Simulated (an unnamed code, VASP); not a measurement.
## Pb (Pb wire along [111], 6 atoms a period): VASP beside the unnamed code

Wanted: the spread between two codes on one cell, functional and k mesh. Of the first pair: The structure shown is the start of the unnamed-code relaxation below; VASP solves that cell, so the two are compared at the walk's first step.

Main program and level: unnamed code; plane waves, with VASP 6.6.1 beside it; PBE.

**1. The structure**

The cell holds 6 atoms: 6 Pb. Cell: a = 10.357 Å, b = 10.907 Å, c = 8.712 Å, α = 90.0°, β = 90.0°, γ = 90.0°. Vacuum lies along a and b. The structure's axis is c.

**2. The unnamed code: relaxation, PBE**

The unnamed code runs on its default PAW (the set named soft_2) files.

The two programs are compared at the cell with which this relaxation starts, whose forces are those of its first step.

input.yaml

```yaml
crystal:
  lattice:
    - [10.357, 0.0, 0.0]
    - [0.0, 10.907, 0.0]
    - [0.0, 0.0, 8.7122155621]
  atoms:
    - { symbol: Pb, position: [0.32828039, 0.499998982, 0.0] }
    - { symbol: Pb, position: [0.671695193, 0.499998982, 0.0] }
    - { symbol: Pb, position: [0.499987791, 0.405862698, 0.333333333] }
    - { symbol: Pb, position: [0.671695193, 0.688271551, 0.333333333] }
    - { symbol: Pb, position: [0.499987791, 0.594135266, 0.666666667] }
    - { symbol: Pb, position: [0.671695193, 0.311726414, 0.666666667] }
kpoints:
  mp_grid: { grid: [1, 1, 10] }
scf:
  occupations: { method: fermi_dirac, width: 0.05 }
hamiltonian:
  xc: pbe
relax:
  cell: { fix: [a, b, alpha, beta, gamma] }
  max_steps: 60
```

On the command line:

```console
$ dft run input.yaml --threads 8 --pin off --max-ram 16384MiB --backend cpu --events-out ev --progress --plain --runs-dir out
```

Numbers of over 12 decimals in the logs are rounded to 6 here.

Log:

```text
Engine: dft, x86_64-unknown-linux-gnu
Pseudopotentials: kind: paw
Pseudopotential: Pb, paw, valence charge 14, recommended cutoff 420 eV (normal), Pb.paw
Functional definition: PBE
  parameter kappa = 0.804
  parameter beta = 0.066725
  exchange = pbe_x(kappa = kappa, mu = beta*pi^2/3)
  correlation = pbe_c(beta = beta)
Crystal: 6 atoms, lattice volume = 984.165 Å³
Basis set: ecut = 420 eV, 19263 PW (Γ), exchange–correlation on 144×150×120 points (8 copies of the dense FFT grid, shifted against one another)
Bands: 51, of which v1, the nominal top of the filled ones, is band 42 counted from 1 (41 counted from 0)
Symmetry: 2 space group operations
Space group: P2 (ITA 3), of the structure as read, at distance tolerance 9.9e-5 Å
k-points: 6 of 10
Non-local potential: Pb, projectors of the file, l = 0: 2, l = 1: 2, l = 2: 2, l = 3: 2
PAW form: soft (Blöchl's): semilocal exchange-correlation on the pseudo side does not see the compensation charge
PAW one-centre angular grid: Pb, 590 points (default); XC on 64 Gauss nodes
Initial density: superposition of atomic densities (neutral atoms: chi_scale 0, normalization atom), corrected by the library's trained network
Initial wavefunctions: pseudopotential atomic-orbital guess
Functional: x = pbe(κ = 0.804, μ = 0.219515), c = pbe(β = 0.066725)
SCF iter   1: F=—  HF=-71432.964363 eV  |F-HF|=—  |Δ(HF+E_count)|=         —  Δρ=1.06e-3  dr2=2.71e-2  ethr=1.77e-3  ⟨swp⟩=10.7  Hψ=1348  notcnv=0
preconditioner: auto → LDOS  [insulator: Δε(μ)=0.127 eV  Ē_g=14.709 eV  σ=0.050 eV  W_gap=0.54  n_scr=86 (ndim 8)  ℏωp=10.8 eV  f_vac=0.625  D(μ)=5.77/eV (n_scr^D=18)  ε∞_Penn≈1.5  β→1.0]
SCF iter   2: F=—  HF=-71432.964310 eV  |F-HF|=—  |Δ(HF+E_count)|=   5.28e-5  Δρ=4.79e-4  dr2=3.26e-3  ethr=3.23e-5  ⟨swp⟩=2.0  Hψ=659  notcnv=0  defer=1
SCF iter   3: F=—  HF=-71432.964671 eV  |F-HF|=—  |Δ(HF+E_count)|=   3.61e-4  Δρ=2.82e-4  dr2=1.20e-3  ethr=3.88e-6  ⟨swp⟩=2.0  Hψ=559  notcnv=0  defer=1
SCF iter   4: F=—  HF=-71432.964377 eV  |F-HF|=—  |Δ(HF+E_count)|=   2.94e-4  Δρ=5.79e-5  dr2=7.79e-5  ethr=1.43e-6  ⟨swp⟩=2.0  Hψ=554  notcnv=0  defer=1
SCF iter   5: F=—  HF=-71432.964289 eV  |F-HF|=—  |Δ(HF+E_count)|=   8.73e-5  Δρ=1.62e-5  dr2=4.12e-6  ethr=9.28e-8  ⟨swp⟩=2.0  Hψ=521  notcnv=0  defer=1
SCF iter   6: F=—  HF=-71432.964289 eV  |F-HF|=—  |Δ(HF+E_count)|=   1.99e-7  Δρ=4.60e-6  dr2=2.92e-7  ethr=4.91e-9  ⟨swp⟩=2.0  Hψ=559  notcnv=0  defer=1
SCF iter   7: F=-71432.964289 eV  HF=-71432.964289 eV  |F-HF|=2.30e-9  |Δ(HF+E_count)|=   1.12e-8  Δρ=1.16e-6  dr2=2.17e-8  ethr=1.19e-10  ⟨swp⟩=5.0  Hψ=1165  notcnv=0
SCF 1 converged in 7 iterations: F = -71432.964289 eV  dr2 = 2.17e-8
  greatest PAW one-centre occupation: 0.979 electrons in one spin orbital (limit 2), on the Pb atom at site 0 (counted from 0), in its partial waves of l = 2
relax step   1: F+E_penalty+E_count = -71432.96428925 eV  Δ(F+E_penalty+E_count) = +0.000e0 eV  max|allowed force component| = 1.326e0 eV/Å  Δτ_max = 0.0000 Å  P = -1.329 GPa  Ω = 984.165 Å³  fix = [a, b, alpha, beta, gamma]  reactions: a -1.120, b -1.052 GPa; alpha +0.005 GPa/rad  (7 SCF iters, dr2 threshold 1.00e-7 eV, accepted)
[...]
relax step  23: F+E_penalty+E_count = -71436.09601237 eV  Δ(F+E_penalty+E_count) = -1.733e-3 eV  max|allowed force component| = 4.241e-2 eV/Å  Δτ_max = 0.0541 Å  P = -0.056 GPa  Ω = 764.627 Å³  energy of the carried Pulay correction = +7.109e-3 eV  fix = [a, b, alpha, beta, gamma]  reactions: a -0.092, b -0.061 GPa; alpha +0.012 GPa/rad  (6 SCF iters, dr2 threshold 1.87e-7 eV, accepted)
[...]
relax step  24: F+E_penalty+E_count = -71436.09759814 eV  Δ(F+E_penalty+E_count) = -1.586e-3 eV  max|allowed force component| = 1.629e-2 eV/Å  Δτ_max = 0.0218 Å  P = -0.049 GPa  Ω = 763.806 Å³  energy of the carried Pulay correction = +7.142e-3 eV  fix = [a, b, alpha, beta, gamma]  reactions: a -0.065, b -0.085 GPa; alpha +0.017 GPa/rad  (5 SCF iters, dr2 threshold 1.12e-7 eV, accepted)
[...]
relax step  25: F+E_penalty+E_count = -71436.09768616 eV  Δ(F+E_penalty+E_count) = -8.802e-5 eV  max|allowed force component| = 4.344e-3 eV/Å  Δτ_max = 0.0049 Å  P = -0.048 GPa  Ω = 763.771 Å³  energy of the carried Pulay correction = +7.143e-3 eV  fix = [a, b, alpha, beta, gamma]  reactions: a -0.072, b -0.073 GPa; alpha +0.010 GPa/rad  (5 SCF iters, dr2 threshold 1.66e-8 eV, accepted)
[...]
relax step  26: F+E_penalty+E_count = -71436.09522803 eV  Δ(F+E_penalty+E_count) = +2.458e-3 eV  max|allowed force component| = 4.364e-3 eV/Å  Δτ_max = 0.0000 Å  P = -0.052 GPa  Ω = 763.771 Å³  fix = [a, b, alpha, beta, gamma]  reactions: a -0.075, b -0.076 GPa; alpha +0.010 GPa/rad  stress off target by 5.01e-3 GPa on what of the cell is left free  SCF on the basis re-selected at this cell (its energy is not comparable with the rows above)  (6 SCF iters)
basis re-selected at this cell: Δ(F+E_penalty+E_count) = +2.458e-3 eV, ΔP = -0.004 GPa vs the last step (what re-selecting the basis moved, of the pressure what is left beyond the Pulay correction that the steps carried, after the strain that the cell walked since its last selection, with what the two solves' SCF thresholds leave and, on support functions, any second-order correction that the steps lacked; it is no measure of the basis error at this ecutwfc). The dense FFT grid was sized anew with the basis: this SCF ran on 72×75×48 points, the steps before it on 72×75×60, so part of this shift can come from that change (see relax.cell in the input reference). [rest of the remark cut]
SCF converged after 6 iterations
Free energy (F): -71436.095228 eV
Harris-Foulkes:  -71436.095228 eV  (|F-HF|=0.00e0)
Internal energy: -71436.074303 eV  (E = F + TS)
E sigma→0 (E₀):  -71436.084766 eV
Entropy (-TS):   -0.020925 eV (-3.487 meV/atom)
Fermi energy:    -0.281911 eV
--- Per-component energies (eV) ---
  E_band       = -1149.738990
  E_kinetic    = 1731.009405
  E_local      = -19845.838886  (includes V_loc(G=0)·N_el)
  E_nonlocal   = 2097.328259
  E_hartree    = 8834.809491
  E_xc         = -1318.598107
  E_vxc        = -786.715787  (∫ρ·V_xc dr)
  E_paw        = -62437.267953  (= ΣΔE_a)
  E_vpaw       = -2015.141259  (= ΣTr[D̂ρ^β])
  E_aug_tail   = 0.000283  (compensation charges beyond the density's cutoff)
  E_ewald      = -497.516794
  E_smearing   = -0.020925  (= −TS)
  E_closure    = -0.000000  (closes the sum)
  Σ components = -71436.095228   (vs F -71436.095228, Δ=0.00e0)
--- Forces (eV/Å), atoms counted from 1 ---
  atom   1  Pb     0.00018103     0.00000000     0.00000000
  atom   2  Pb    -0.00059207     0.00000000     0.00000000
  atom   3  Pb    -0.00003079    -0.00436353     0.00201680
  atom   4  Pb     0.00023630     0.00256641    -0.00062392
  atom   5  Pb    -0.00003079     0.00436353    -0.00201680
  atom   6  Pb     0.00023630    -0.00256641     0.00062392
  max |Σ_I F_I| component: 1.49e-8 eV/Å
--- Stress (GPa, compression-positive) ---
       -0.074995       0.000000       0.000000
        0.000000      -0.076403      -0.010040
        0.000000      -0.010040      -0.005009
  P = ⅓ Tr σ = -0.0521 GPa (-0.521 kbar)
--- Relaxed structure (25 steps of the walk, 24 accepted, 1 SCFs on fresh bases) ---
  F+E_penalty+E_count = -71436.09522803 eV   max|allowed force component| = 4.364e-3 eV/Å   (the final SCF, on the basis selected at the relaxed cell)
  cell:  # Å, volume = 763.7713 Å³
    - [10.357, 0.0, 0.0]
    - [0.0, 10.907, 0]
    - [0.0, 0, 6.761204]
  atoms:
    - { symbol: Pb, position: [0.380658, 0.5, 0] }
    - { symbol: Pb, position: [0.733797, 0.5, 0] }
    - { symbol: Pb, position: [0.557231, 0.386167, 0.326964] }
    - { symbol: Pb, position: [0.557212, 0.692164, 0.216123] }
    - { symbol: Pb, position: [0.557231, 0.613833, 0.673036] }
    - { symbol: Pb, position: [0.557212, 0.307836, 0.783877] }
```

It took 54 s on 8 threads of Intel Xeon Platinum 8488C (Sapphire Rapids), shared host; peak memory 1.6 GiB.

**3. VASP: single point, PBE, start cell, pair 1**

The same cell, functional, mesh and smearing now go to VASP, with its own data sets.

Lines of VASP's logs that name or quote its potential files are left out.

INCAR

```
SYSTEM = Pb
PREC = Accurate
ENCUT = 400
EDIFF = 1E-06
NELM = 120
ISMEAR = -1
SIGMA = 0.05
LREAL = .FALSE.
ALGO = Normal
GGA = PE
NBANDS = 52
LORBIT = 11
LWAVE = .FALSE.
LCHARG = .FALSE.
ISIF = 2
LASPH = .TRUE.
GGA_COMPAT = .FALSE.
KPAR = 2
```

POSCAR

```
Pb
1.0
   10.3570000000      0.0000000000      0.0000000000
    0.0000000000     10.9070000000      0.0000000000
    0.0000000000      0.0000000000      8.7122160000
Pb
6
Direct
    0.3282803901      0.5000000000      0.0000000000
    0.6716951820      0.5000000000      0.0000000000
    0.4999878343      0.4058637572      0.3333333333
    0.6716951820      0.6882725772      0.3333333333
    0.4999878343      0.5941362428      0.6666666667
    0.6716951820      0.3117274228      0.6666666667
```

KPOINTS

```
Automatic mesh
0
Gamma
1 1 10
0 0 0
```

Potentials, in the order of the species: Pb_d (PBE family, release 64).

On the command line:

```console
$ mpirun -np 2 vasp_std
```

Log:

```text
[banner, memory and clock lines left out]
running    2 mpi-ranks, on    1 nodes
 distrk:  each k-point on    1 cores,    2 groups
 distr:  one band on    1 cores,    1 groups

 POSCAR found type information on POSCAR Pb
 POSCAR found :  1 types and       6 ions
 LDA part: xc-table for (Slater+PW92), standard interpolation
 POSCAR, INCAR and KPOINTS ok, starting setup
 FFT: planning ... GRIDC
 FFT: planning ... GRID_SOFT
 FFT: planning ... GRID
 WAVECAR not read
 entering main loop
       N       E                     dE             d eps       ncg     rms          rms(c)
DAV:   1     0.764188704423E+03    0.76419E+03   -0.30046E+04   824   0.102E+03
DAV:   2     0.475422850013E+02   -0.71665E+03   -0.71041E+03   740   0.375E+02
DAV:   3    -0.139346346325E+02   -0.61477E+02   -0.61238E+02   728   0.137E+02
DAV:   4    -0.163710104358E+02   -0.24364E+01   -0.24334E+01   708   0.408E+01
DAV:   5    -0.164678055654E+02   -0.96795E-01   -0.96786E-01   848   0.602E+00    0.240E+00
DAV:   6    -0.159797895637E+02    0.48802E+00   -0.88997E-01   856   0.149E+01    0.123E+00
DAV:   7    -0.159003004968E+02    0.79489E-01   -0.50861E-01   776   0.326E+00    0.626E-01
DAV:   8    -0.158830877647E+02    0.17213E-01   -0.69693E-02   808   0.197E+00    0.284E-01
DAV:   9    -0.158743608165E+02    0.87269E-02   -0.27702E-02   820   0.940E-01    0.164E-01
DAV:  10    -0.158747582419E+02   -0.39743E-03   -0.70904E-03   744   0.504E-01    0.684E-02
DAV:  11    -0.158754479729E+02   -0.68973E-03   -0.28411E-03   724   0.344E-01    0.643E-02
DAV:  12    -0.158779248222E+02   -0.24768E-02   -0.14992E-03   704   0.227E-01    0.327E-02
DAV:  13    -0.158786532336E+02   -0.72841E-03   -0.27839E-04   776   0.107E-01    0.181E-02
DAV:  14    -0.158794185371E+02   -0.76530E-03   -0.11837E-04   704   0.636E-02    0.905E-03
DAV:  15    -0.158795315823E+02   -0.11305E-03   -0.19130E-05   628   0.269E-02    0.771E-03
DAV:  16    -0.158796358134E+02   -0.10423E-03   -0.25429E-05   648   0.224E-02    0.281E-03
DAV:  17    -0.158796510243E+02   -0.15211E-04   -0.60166E-06   556   0.122E-02    0.175E-03
DAV:  18    -0.158796519396E+02   -0.91531E-06   -0.20470E-06   512   0.699E-03
   1 F= -.15879652E+02 E0= -.15853814E+02  d E =-.516753E-01
```

[end of part 1 of 2]

[Lines on the potential files, build, host, timing and source positions are cut from VASP's logs without a mark.]

[Logs are printed without paths, hosts, clocks, repeated set-up lines and the standing remarks that a program may print on its own settings, such as how far it seeks lower states.]

[Hosts, paths, dates, database ids (printed as entryN), source tags and the programs' standing remarks are cut or masked in the printed files.]

[VASP runs that did not converge can be left out without a line of their own.]
